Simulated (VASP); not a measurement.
All values below come from PBEsol GGA with spin-orbit coupling, VASP's PBE PAW potentials (set 64) (plane waves; VASP).

The input files of a VASP run:

KPOINTS_OPT:
```
k-points along high-symmetry lines
5
Line-mode
Reciprocal
  0.000000   0.000000   0.000000 ! GAMMA
  0.000000   0.000000   0.500000 ! X

  0.000000   0.000000   0.500000 ! X
  0.250000   0.250000   0.250000 ! P

  0.250000   0.250000   0.250000 ! P
  0.000000   0.500000   0.000000 ! N

  0.000000   0.500000   0.000000 ! N
  0.000000   0.000000   0.000000 ! GAMMA

  0.000000   0.000000   0.000000 ! GAMMA
  0.500000   0.500000  -0.500000 ! M

  0.500000   0.500000  -0.500000 ! M
  0.330126   0.669874  -0.330126 ! S

 -0.330126   0.330126   0.330126 ! S_0
  0.000000   0.000000   0.000000 ! GAMMA

  0.000000   0.000000   0.500000 ! X
 -0.160252   0.160252   0.500000 ! R

  0.500000   0.500000  -0.160252 ! G
  0.500000   0.500000  -0.500000 ! M
```

**KPOINTS**
```
kpoints
0
gamma
 5 5 5
```

File POSCAR:
```
ZnCl2
1
   -2.7883666354     2.7883666354     4.9295341838
    2.7883666354    -2.7883666354     4.9295341838
    2.7883666354     2.7883666354    -4.9295341838
Zn Cl
2 4
Direct
  0.7500000000   0.2500000000   0.5000000000
  0.0000000000   0.0000000000   0.0000000000
  0.1072077566   0.1250000000   0.4822077566
  0.8750000000   0.3572077566   0.9822077566
  0.6427922434   0.6250000000   0.5177922434
  0.3750000000   0.8927922434   0.0177922434
```

INCAR:
```
! general
SYSTEM    =ZnCl2
PREC      =Accurate
ENCUT     =400   ! plane-wave cut-off (eV)
LREAL     =.FALSE.   ! projection in real space or not
LASPH     =.TRUE.   ! aspherical one-centre terms

! electronic loop
EDIFF     =1E-6
NELM      =100
ALGO      =Normal   ! blocked Davidson
LMAXMIX   =4   ! l cut-off of mixed one-centre charges

! smearing
ISMEAR    =0   ! Gaussian
SIGMA     =0.05   ! width (eV)

! functional
GGA       =PS   ! PBEsol
GGA_COMPAT=.FALSE.

! spin
MAGMOM    =0 0 0 0 0 0 0 0 0 0 0 0 0 0 0 0 0 0
LSORBIT   =.TRUE.

! output
LWAVE     =.FALSE.
LCHARG    =.FALSE.
```

POTCAR, in this order: Zn Cl (PBE.64 set). Program: vasp_ncl.

Output

OSZICAR:
```
       N       E                     dE             d eps       ncg     rms          rms(c)
DAV:   1     0.457528567884E+03    0.45753E+03   -0.20074E+04  2976   0.145E+03
DAV:   2     0.502573982007E+02   -0.40727E+03   -0.39401E+03  3352   0.370E+02
DAV:   3    -0.158574580560E+02   -0.66115E+02   -0.65654E+02  3214   0.157E+02
DAV:   4    -0.187575683038E+02   -0.29001E+01   -0.28836E+01  3520   0.372E+01
DAV:   5    -0.188172772151E+02   -0.59709E-01   -0.59634E-01  3492   0.546E+00    0.111E+01
DAV:   6    -0.178689204480E+02    0.94836E+00   -0.15951E+00  4552   0.528E+01    0.854E+00
DAV:   7    -0.179081342951E+02   -0.39214E-01   -0.26928E+00  3924   0.101E+01    0.357E+00
DAV:   8    -0.178759795780E+02    0.32155E-01   -0.49548E-01  4164   0.124E+01    0.141E+00
DAV:   9    -0.178728578980E+02    0.31217E-02   -0.63640E-02  4148   0.621E+00    0.726E-01
DAV:  10    -0.178741663836E+02   -0.13085E-02   -0.97242E-03  3574   0.659E-01    0.161E-01
DAV:  11    -0.178742181991E+02   -0.51816E-04   -0.23503E-03  3972   0.116E+00    0.832E-02
DAV:  12    -0.178744031632E+02   -0.18496E-03   -0.44000E-04  4004   0.419E-01    0.494E-02
DAV:  13    -0.178744152277E+02   -0.12064E-04   -0.15167E-04  3348   0.149E-01    0.146E-02
DAV:  14    -0.178744171669E+02   -0.19392E-05   -0.51192E-05  4322   0.826E-02    0.958E-03
DAV:  15    -0.178744187659E+02   -0.15990E-05   -0.17238E-05  3394   0.392E-02    0.782E-03
DAV:  16    -0.178744189818E+02   -0.21591E-06   -0.23881E-06  3206   0.159E-02
   1 F= -.17874419E+02 E0= -.17874419E+02  d E =-.152057E-16  mag=     0.0000    -0.0000     0.0000
       N       E                     dE             ncg
       N       E                     dE             ncg
```

### OUTCAR
```
------------------------ aborting loop because EDIFF is reached ----------------------------------------
  FORCE on cell =-STRESS in cart. coord.  units (eV):
  Direction    XX          YY          ZZ          XY          YZ          ZX
  --------------------------------------------------------------------------------------
  Total       -0.0916160     -0.0916160      0.0321143      0.0000000      0.0000000      0.0000000
  in kB       -0.9574506     -0.9574506      0.3356167      0.0000000      0.0000000      0.0000000
  external PRESSURE =      -0.5264282 kB  Pullay stress =       0.0000000 kB
  volume of cell :      153.31
      direct lattice vectors                 reciprocal lattice vectors
    -2.788366635  2.788366635  4.929534184     0.000000000  0.179316448  0.101429462
     2.788366635 -2.788366635  4.929534184     0.179316448  0.000000000  0.101429462
     2.788366635  2.788366635 -4.929534184     0.179316448  0.179316448  0.000000000
  FREE ENERGIE OF THE ION-ELECTRON SYSTEM (eV)
  ---------------------------------------------------
  free  energy   TOTEN  =       -17.8744189818 eV

  energy  without entropy=      -17.8744189818  energy(sigma->0) =      -17.87441898

 Ion:    1  E_soc:     -0.0080415

 Ion:    2  E_soc:     -0.0080415

 Ion:    3  E_soc:     -0.0031036

 Ion:    4  E_soc:     -0.0031036

 Ion:    5  E_soc:     -0.0031036

 Ion:    6  E_soc:     -0.0031036
```
(Selected blocks of OUTCAR.)

The structure comes from a computed database's ZnCl2 entry (I-42d); how it stands against other phases isn't given here. It was relaxed first.
